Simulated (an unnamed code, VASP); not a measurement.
# TiTe2 (1T TiTe2 monolayer): VASP beside the unnamed code, part 2 of 2

Aim: how closely do two programs agree when they are given the same cell, functional and k mesh? Of the first pair: The structure shown is the start of the unnamed-code relaxation below; VASP solves that cell, so the two are compared at the walk's first step.

VASP 6.6.1 and the unnamed code.

So far: Set-up; the unnamed code: relaxation, PBE; VASP: single point, PBE, start cell, pair 1.

**3. VASP: single point, PBE, start cell, pair 1 (continued)**

Level of this step: PBE, no spin polarisation; plane waves and PAW (Ti_sv, Te) (VASP).

Numbers of over 12 decimals in the logs are rounded to 6 here.

Parts of OUTCAR (step 3):

```text
ion  position               nearest neighbor table
   1  0.000  0.000  0.500-   2 2.92   3 2.92   3 2.92   2 2.92   2 2.92   3 2.92
   2  0.333  0.667  0.605-   1 2.92   1 2.92   1 2.92
   3  0.667  0.333  0.395-   1 2.92   1 2.92   1 2.92

  LATTYP: Found a hexagonal cell.
 ALAT       =     4.0885600000
 C/A-ratio  =     4.0209756002

 Subroutine GETGRP returns: Found 12 space group operations
 (whereof 12 operations were pure point group operations)

The static configuration has the point symmetry D_3d.

 Found      5 irreducible k-points:

   k-points           NKPTS =      5   k-points in BZ     NKDIM =      5   number of bands    NBANDS=     18

   dimension x,y,z NGX =    28 NGY =   28 NGZ =  108
   dimension x,y,z NGXF=    56 NGYF=   56 NGZF=  216

   ENCUT  =  400.0 eV  29.40 Ry    5.42 a.u.   6.67  6.67 26.81*2*pi/ulx,y,z

   NELECT =      24.0000    total number of electrons

 k-points in reciprocal lattice and weights: Automatic mesh
   0.00000000  0.00000000  0.00000000       0.040
   0.20000000  0.00000000  0.00000000       0.240
   0.40000000  0.00000000  0.00000000       0.240
   0.20000000  0.20000000  0.00000000       0.240
   0.40000000  0.20000000  0.00000000       0.240

 average (electrostatic) potential at core
       1 -83.2160       2 -95.0028       3 -95.0028

 E-fermi :  -1.0920

 k-point     1 :       0.0000    0.0000    0.0000
  band No.  band energies     occupation
    ...
      6     -11.5831      2.00000
      7      -4.5581      2.00000
      8      -2.7473      2.00000
      9      -2.7473      2.00000
     10      -1.9368      2.00000
     11      -0.8749      0.02564
     12      -0.8749      0.02564
     13      -0.6623      0.00037
     14      -0.6622      0.00037
     15      -0.5776      0.00007
    ...

 k-point     2 :       0.2000    0.0000    0.0000
  band No.  band energies     occupation
    ...
      8      -3.5080      2.00000
      9      -2.7126      2.00000
     10      -2.6566      2.00000
     11      -1.6680      1.99998
     12      -1.6303      1.99996
     13      -0.8700      0.02331
     14      -0.2114      0.00000
     15      -0.1338      0.00000
     16       0.6404      0.00000
     17       1.2351      0.00000
    ...

 k-point     3 :       0.4000    0.0000    0.0000
  band No.  band energies     occupation
    ...
      9      -3.1566      2.00000
     10      -2.7721      2.00000
     11      -2.3554      2.00000
     12      -2.0295      2.00000
     13      -1.0537      0.63436
     14      -0.3522      0.00000
     15      -0.1558      0.00000
     16       1.1371      0.00000
     17       1.2503      0.00000
     18       3.1390      0.00000

  Total       -4.7237290     -4.7237294     -2.7167696      0.0000000      0.0000000      0.0000000
  in kB      -31.7996497    -31.7996529    -18.2890093      0.0000000      0.0000000      0.0000000
  external PRESSURE =     -27.2961040 kB  Pullay stress =       0.0000000 kB

  energy-cutoff  :      400.00
  volume of cell :      238.00
      direct lattice vectors                 reciprocal lattice vectors
     4.088560000  0.000000000  0.000000000     0.244584891  0.141211145  0.000000000
    -2.044280000  3.540797000  0.000000000     0.000000000  0.282422291  0.000000000
     0.000000000  0.000000000 16.440000000     0.000000000  0.000000000  0.060827251

 POSITION                                       TOTAL-FORCE (eV/Angst)
 -----------------------------------------------------------------------------------
      0.00000      0.00000      8.22000        -0.000000      0.000000      0.000000
      0.00000      2.36053      9.93948        -0.000000      0.000000     -0.768832
      2.04428      1.18027      6.50052         0.000000     -0.000000      0.768832
 -----------------------------------------------------------------------------------
    total drift:                                0.000000     -0.000000      0.000000

  FREE ENERGIE OF THE ION-ELECTRON SYSTEM (eV)
  ---------------------------------------------------
  free  energy   TOTEN  =       -15.7793898376 eV

  energy  without entropy=      -15.7622531323  energy(sigma->0) =      -15.77082148

 total charge
# of ion       s       p       d       tot
------------------------------------------
    1        2.152   6.083   1.736   9.971
    2        1.379   1.959   0.020   3.359
    3        1.379   1.959   0.020   3.359
--------------------------------------------------
tot          4.911  10.001   1.776  16.688

[... 2 further parts left out ...]
```

**4. Side by side**

Known differences besides the potentials themselves: the data sets hold 44 valence electrons in the unnamed code (on its default PAW (the set named soft_2) files) and 24 in VASP; the cutoff is 420 eV in the unnamed code and 400 eV in VASP. Total energies have different zeros and are not compared.

Forces (eV/Å; atoms numbered as in POSCAR):

```csv
atom,"unnamed code x, y, z","VASP x, y, z"
Ti1,"0.000, 0.000, 0.000","0.000, 0.000, 0.000"
Te2,"0.000, 0.000, -0.780","0.000, 0.000, -0.769"
Te3,"0.000, 0.000, 0.780","0.000, 0.000, 0.769"
```

The forces differ by 5.2 meV/Å r.m.s., which is 1.4 % of the r.m.s. force of 0.362 eV/Å (both taken over all components). Where the cell holds vacuum, a pressure given here is an average over it and none of the material.

**5. The unnamed code: relaxation, PBE**

This run makes the geometry at which the two programs are then compared.

The structure compared here is the end of the unnamed-code relaxation.

This is the run of step 2 again, met here at its other cell.

**6. VASP: single point, PBE, cell relaxed in part, pair 2**

The same cell, functional, mesh and smearing now go to VASP, with its own data sets.

File INCAR:

```
SYSTEM = TiTe2
PREC = Accurate
ENCUT = 500
EDIFF = 1E-06
NELM = 120
ISMEAR = -1
SIGMA = 0.05
LREAL = .FALSE.
ALGO = Normal
GGA = PE
NBANDS = 18
LASPH = .TRUE.
LORBIT = 11
LWAVE = .FALSE.
LCHARG = .FALSE.
ISIF = 2
GGA_COMPAT = .FALSE.
```

File POSCAR:

```
TiTe2
1.0
    3.7801953102      0.0000000000      0.0000000000
   -1.8900976551      3.2737451699      0.0000000000
    0.0000000000      0.0000000000     16.4400000000
Ti Te
1 2
Direct
    0.0000000000      0.0000000000      0.5000000000
    0.3333333333      0.6666666667      0.6048364108
    0.6666666667      0.3333333333      0.3951635892
```

File KPOINTS:

```
Automatic mesh
0
Gamma
5 5 1
0 0 0
```

PAW data sets: Ti_sv and Te (PBE family, release 64).

Started as:

```sh
$ mpirun -np 1 vasp_std
```

Output:

```text
[... set-up lines as in an earlier step ...]
 entering main loop
       N       E                     dE             d eps       ncg     rms          rms(c)
DAV:   1     0.137613647276E+03    0.13761E+03   -0.10908E+04   220   0.104E+03
DAV:   2    -0.783302673278E+00   -0.13840E+03   -0.13379E+03   224   0.231E+02
DAV:   3    -0.175510606262E+02   -0.16768E+02   -0.16266E+02   324   0.697E+01
DAV:   4    -0.184715963564E+02   -0.92054E+00   -0.91794E+00   238   0.159E+01
[...]
DAV:  21    -0.161652035373E+02   -0.18486E-05   -0.10939E-07   118   0.263E-03    0.380E-03
DAV:  22    -0.161652060173E+02   -0.24800E-05   -0.23066E-07   146   0.216E-03    0.665E-04
DAV:  23    -0.161652060568E+02   -0.39573E-07   -0.17785E-08   118   0.763E-04
   1 F= -.16165206E+02 E0= -.16156958E+02  d E =-.164958E-01
```

From OUTCAR (step 6):

```text
  Total        0.0129026      0.0129026      0.0565761      0.0000000      0.0000000      0.0000000
  in kB        0.1016077      0.1016077      0.4455361      0.0000000      0.0000000      0.0000000
  external PRESSURE =       0.2162505 kB  Pullay stress =       0.0000000 kB

 POSITION                                       TOTAL-FORCE (eV/Angst)
 -----------------------------------------------------------------------------------
      0.00000      0.00000      8.22000        -0.000000      0.000000      0.000000
     -0.00000      2.18250      9.94351         0.000000     -0.000000      0.020350
      1.89010      1.09125      6.49649        -0.000000      0.000000     -0.020350
 -----------------------------------------------------------------------------------
    total drift:                               -0.000000      0.000000      0.000000

  FREE ENERGIE OF THE ION-ELECTRON SYSTEM (eV)
  ---------------------------------------------------
  free  energy   TOTEN  =       -16.1652060568 eV

  energy  without entropy=      -16.1487102240  energy(sigma->0) =      -16.15695814

[... 1 part as in an earlier step ...]

[... 2 further parts left out ...]
[key lines of the parts left out:]
E-fermi :  -0.3933
```

**7. Side by side**

What differs besides the data sets and the points named for the pairs above, as far as they apply: the data sets hold 44 valence electrons in the unnamed code (on its default PAW (the set named soft_2) files) and 24 in VASP; the cutoff is 420 eV in the unnamed code and 500 eV in VASP; the unnamed code's pressure holds a Pulay correction, VASP's none. Total energies have different zeros and are not compared.

The two programs side by side:

| quantity | unnamed code | VASP | difference |
| --- | --- | --- | --- |
| pressure (GPa) | 0.02 | 0.02 | 0.00 |

The largest component of a force difference here is 9 meV/Å. Where the cell holds vacuum, a pressure given here is an average over it and none of the material.

**8. Outcome**

- r.m.s. force difference (single point, PBE, start cell, pair 1): 1.4 % of the r.m.s. force
- difference in pressure (single point, PBE, cell relaxed in part, pair 2): -0.0030 GPa

What this shows: The r.m.s. force difference is 1.4 % of the r.m.s. force (single point, PBE, start cell, pair 1), within the 3 % picked in this series as the mark of a large difference. The data sets hold unlike numbers of valence electrons (44 in the unnamed code and 24 in VASP), so part of the differences may come from the potentials. Such differences can come from data sets, numerical settings and the points named under the comparisons, not from the functional's error against experiment.

[Lines on the potential files, build, host, timing and source positions are cut from VASP's logs without a mark.]

[Logs are printed without paths, hosts, clocks, repeated set-up lines and the standing remarks that a program may print on its own settings, such as how far it seeks lower states.]

[Hosts, paths, dates, database ids (printed as entryN), source tags and the programs' standing remarks are cut or masked in the printed files.]

[VASP runs that did not converge can be left out without a line of their own.]
